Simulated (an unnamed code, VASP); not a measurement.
# MoSO (2H-MoOS monolayer) in two plane-wave programs, part 2 of 2

Aim: how closely do two programs agree when they are given the same cell, functional and k mesh? Of the first pair: The structure shown is the start of the unnamed-code relaxation below; VASP solves that cell, so the two are compared at the walk's first step.

VASP 6.6.1 and the unnamed code.

So far: Starting point; the unnamed code: relaxation, PBE with D3(BJ); VASP: single point, PBE with D3(BJ), start cell, pair 1.

## Step 3: VASP: single point, PBE with D3(BJ), start cell, pair 1 (continued)

Level of this step: PBE with D3(BJ), no spin polarisation; plane waves and PAW (S, Mo_sv, O) (VASP).

Numbers of over 12 decimals in the logs are rounded to 6 here.

OUTCAR, selected parts (step 3):

```text
ion  position               nearest neighbor table
   1  0.333  0.667  0.461-   2 2.46   2 2.46   2 2.46
   2  0.000  0.000  0.508-   3 2.07   3 2.07   3 2.07   1 2.46   1 2.46   1 2.46
   3  0.333  0.667  0.539-   2 2.07   2 2.07   2 2.07

  LATTYP: Found a hexagonal cell.
 ALAT       =     3.0038520000
 C/A-ratio  =    12.2382247860

 Subroutine GETGRP returns: Found  6 space group operations
 (whereof  6 operations were pure point group operations)

The static configuration has the point symmetry C_3v.

 Found     19 irreducible k-points:

   k-points           NKPTS =     19   k-points in BZ     NKDIM =     19   number of bands    NBANDS=     19

   dimension x,y,z NGX =    24 NGY =   24 NGZ =  280
   dimension x,y,z NGXF=    48 NGYF=   48 NGZF=  560

   ENCUT  =  520.0 eV  38.22 Ry    6.18 a.u.   5.59  5.59 68.35*2*pi/ulx,y,z

   NELECT =      26.0000    total number of electrons

 k-points in reciprocal lattice and weights: Automatic mesh
   0.00000000  0.00000000  0.00000000       0.007
   0.08333333  0.00000000  0.00000000       0.042
   0.16666667  0.00000000  0.00000000       0.042
   0.25000000  0.00000000  0.00000000       0.042
   0.33333333  0.00000000  0.00000000       0.042
   0.41666667  0.00000000  0.00000000       0.042
   0.50000000  0.00000000  0.00000000       0.021
   0.08333333  0.08333333  0.00000000       0.042
   0.16666667  0.08333333  0.00000000       0.083
[...]
0.33333333  0.25000000  0.00000000       0.083
   0.33333333  0.33333333  0.00000000       0.014

 dipolmoment           0.000000      0.000000      0.074020 electrons x Angstroem

 average (electrostatic) potential at core
       1 -95.8965       2 -86.3983       3 -79.7696

 E-fermi :  -3.1751

 k-point     1 :       0.0000    0.0000    0.0000
  band No.  band energies     occupation
    ...
      9      -8.7730      2.00000
     10      -7.2563      2.00000
     11      -5.4672      2.00000
     12      -5.4672      2.00000
     13      -3.6534      1.99986
     14      -1.4750      0.00000
     15      -1.4750      0.00000
     16      -1.3549      0.00000
     17      -1.3549      0.00000
     18       0.4907      0.00000
    ...

 k-point     2 :       0.0833    0.0000    0.0000
  band No.  band energies     occupation
    ...
      9      -8.7157      2.00000
     10      -7.2024      2.00000
     11      -5.7049      2.00000
     12      -5.5598      2.00000
     13      -3.7712      1.99999
     14      -1.7241      0.00000
     15      -1.5544      0.00000
     16      -1.4121      0.00000
     17      -1.1898      0.00000
     18       0.6904      0.00000
    ...

 k-point     3 :       0.1667    0.0000    0.0000
  band No.  band energies     occupation
    ...
      9      -8.5902      2.00000
     10      -7.2337      2.00000
     11      -6.2502      2.00000
     12      -5.7281      2.00000
     13      -4.1838      2.00000
     14      -2.1719      0.00000
     15      -1.7292      0.00000
     16      -1.2884      0.00000
     17      -0.8041      0.00000
     18       1.1677      0.00000
    ...

 Edisp (eV)   -0.70233

  Total      -1.43078    -1.43078    -3.01733     0.00000    -0.00000     0.00000
  in kB      -7.97993    -7.97993   -16.82862     0.00000    -0.00000     0.00000
  external pressure =      -10.93 kB  Pullay stress =        0.00 kB

  energy-cutoff  :      520.00
  volume of cell :      287.27
      direct lattice vectors                 reciprocal lattice vectors
     3.003852000  0.000000000  0.000000000     0.332905882  0.192203311  0.000000000
    -1.501926000  2.601412000  0.000000000     0.000000000  0.384406622  0.000000000
     0.000000000  0.000000000 36.761816000     0.000000000  0.000000000  0.027202138

 POSITION                                       TOTAL-FORCE (eV/Angst)
 -----------------------------------------------------------------------------------
     -0.00000      1.73427     16.95000         0.000000      0.000000      1.880386
      0.00000      0.00000     18.68903        -0.000000      0.000000     -2.138425
     -0.00000      1.73427     19.81182        -0.000000     -0.000000      0.258039
 -----------------------------------------------------------------------------------
    total drift:                                0.000000     -0.000544      0.000058

  FREE ENERGIE OF THE ION-ELECTRON SYSTEM (eV)
  ---------------------------------------------------
  free  energy   TOTEN  =       -24.5434204783 eV

  energy  without entropy=      -24.5434186739  energy(sigma->0) =      -24.54341958

 vacuum level on the upper side and lower side of the slab         2.833         1.119

 total charge
# of ion       s       p       d       tot
------------------------------------------
    1        1.373   2.304   0.000   3.676
    2        2.281   6.228   3.817  12.325
    3        1.578   3.392   0.000   4.970
--------------------------------------------------
tot          5.232  11.923   3.817  20.972

[... 3 further parts left out ...]
```

This run has no spin polarisation, so a moment on Mo, if there is one, isn't seen.

## Step 4: Side by side

Known differences besides the potentials themselves: the unnamed code cuts the interaction across the vacuum, VASP repeats the sheet with a dipole correction (LDIPOL); the cutoff is 420 eV in the unnamed code and 520 eV in VASP. Total energies have different zeros and are not compared.

Forces (eV/Å; atoms numbered as in POSCAR):

| atom | unnamed code x, y, z | VASP x, y, z |
| --- | --- | --- |
| S1 | 0.000, 0.000, 1.876 | 0.000, 0.000, 1.880 |
| Mo2 | 0.000, 0.000, -2.085 | 0.000, 0.000, -2.138 |
| O3 | 0.000, 0.000, 0.209 | 0.000, 0.000, 0.258 |

The forces differ by 24 meV/Å r.m.s., which is 2.5 % of the r.m.s. force of 0.953 eV/Å (both taken over all components). Where the cell holds vacuum, a pressure given here is an average over it and none of the material.

## Step 5: unnamed code: relaxation, PBE with D3(BJ)

This run makes the geometry at which the two programs are then compared.

The structure compared here is the end of the unnamed-code relaxation.

This is the run of step 2 again, met here at its other cell.

## Step 6: VASP: single point, PBE with D3(BJ), relaxed cell, pair 2

The same cell, functional, mesh and smearing now go to VASP, with its own data sets.

The input, INCAR:

```
SYSTEM = MoSO
PREC = Accurate
ENCUT = 520
EDIFF = 1E-06
NELM = 120
ISMEAR = -1
SIGMA = 0.05
LREAL = .FALSE.
ALGO = Normal
GGA = PE
IVDW = 12
NBANDS = 19
LASPH = .TRUE.
LORBIT = 11
LWAVE = .FALSE.
LCHARG = .FALSE.
ISIF = 2
LDIPOL = .TRUE.
IDIPOL = 3
DIPOL = 0.5 0.5 0.503
LVHAR = .TRUE.
GGA_COMPAT = .FALSE.
EFERMI = MIDGAP
NELMDL = -8
```

The input, POSCAR:

```
MoSO
1.0
    2.9812912110      0.0000000000      0.0000000000
   -1.4906456055      2.5818739248      0.0000000000
    0.0000000000      0.0000000000     36.7618158932
S Mo O
1 1 1
Direct
    0.3333333333      0.6666666667      0.4627659426
    0.0000000000      0.0000000000      0.5071272367
    0.3333333333      0.6666666667      0.5384884128
```

The input, KPOINTS:

```
Automatic mesh
0
Gamma
12 12 1
0 0 0
```

The projector-augmented-wave data sets are S, Mo_sv and O (PBE family, release 64).

Launch:

```sh
mpirun -np 1 vasp_std
```

What it wrote:

```text
[... set-up lines as in an earlier step ...]
 entering main loop
       N       E                     dE             d eps       ncg     rms          rms(c)
DAV:   1     0.172884478750E+03    0.17288E+03   -0.12961E+04  1026   0.101E+03
DAV:   2    -0.964889841947E+01   -0.18253E+03   -0.17309E+03  1014   0.228E+02
DAV:   3    -0.270138273504E+02   -0.17365E+02   -0.17243E+02  1023   0.698E+01
DAV:   4    -0.272421810740E+02   -0.22835E+00   -0.22688E+00   986   0.838E+00
[...]
DAV:  26    -0.239464202356E+02   -0.29048E-05   -0.71407E-08   601   0.870E-04    0.133E-04
DAV:  27    -0.239464213582E+02   -0.11226E-05   -0.21779E-08   537   0.465E-04    0.685E-05
DAV:  28    -0.239464217355E+02   -0.37725E-06   -0.51624E-09   484   0.217E-04
   1 F= -.24666992E+02 E0= -.24666992E+02  d E =-.226410E-06
```

From OUTCAR (step 6):

```text
 Edisp (eV)   -0.72057

  Total       0.05953     0.05953     0.00860    -0.00000    -0.00000    -0.00000
  in kB       0.33709     0.33709     0.04870    -0.00000    -0.00000    -0.00000
  external pressure =        0.24 kB  Pullay stress =        0.00 kB

 POSITION                                       TOTAL-FORCE (eV/Angst)
 -----------------------------------------------------------------------------------
     -0.00000      1.72125     17.01212        -0.000000     -0.000000      0.008922
      0.00000      0.00000     18.64292        -0.000000     -0.000000     -0.060451
     -0.00000      1.72125     19.79581         0.000000      0.000000      0.051529
 -----------------------------------------------------------------------------------
    total drift:                                0.000000     -0.000000      0.000074

  FREE ENERGIE OF THE ION-ELECTRON SYSTEM (eV)
  ---------------------------------------------------
  free  energy   TOTEN  =       -24.6669921270 eV

  energy  without entropy=      -24.6669919006  energy(sigma->0) =      -24.66699201

[... 1 part as in an earlier step ...]

[... 2 further parts left out ...]
[key lines of the parts left out:]
E-fermi :  -3.2349
```

## Step 7: Side by side

The two programs side by side:

```csv
quantity,unnamed code,VASP,difference
gap on the k mesh (eV),1.196,1.195,+0.002
```

Forces (eV/Å; atoms numbered as in POSCAR):

```
atom       unnamed x, y, z          VASP x, y, z
  S1  0.000, 0.000, -0.002   0.000, 0.000, 0.009
 Mo2   0.000, 0.000, 0.002  0.000, 0.000, -0.060
  O3   0.000, 0.000, 0.000   0.000, 0.000, 0.052
```

The forces differ by 27 meV/Å r.m.s., where the r.m.s. force is 0.001 eV/Å in the unnamed code and 0.027 eV/Å in VASP: the atoms lie near their places of rest in the unnamed code, so a percentage would say little (all taken over all components). A gap on the mesh is an upper bound, since the band edges may lie between its points. Where the cell holds vacuum, a pressure given here is an average over it and none of the material.

## Step 8: Outcome

* r.m.s. force difference (single point, PBE with D3(BJ), start cell, pair 1): 2.5 % of the r.m.s. force
* r.m.s. force difference (single point, PBE with D3(BJ), relaxed cell, pair 2): 27 meV/Å

**Reading.** The r.m.s. force difference is 27 meV/Å (single point, PBE with D3(BJ), relaxed cell, pair 2), beyond the 12 meV/Å picked in this series as the mark of a large difference. What causes the difference of the single point, PBE with D3(BJ), relaxed cell, pair 2 pair stays open here. How closely two codes agree says nothing of how well the functional describes the real material.

[Lines on the potential files, build, host, timing and source positions are cut from VASP's logs without a mark.]

[Logs are printed without paths, hosts, clocks, repeated set-up lines and the standing remarks that a program may print on its own settings, such as how far it seeks lower states.]

[Hosts, paths, dates, database ids (printed as entryN), source tags and the programs' standing remarks are cut or masked in the printed files.]

[VASP runs that did not converge can be left out without a line of their own.]
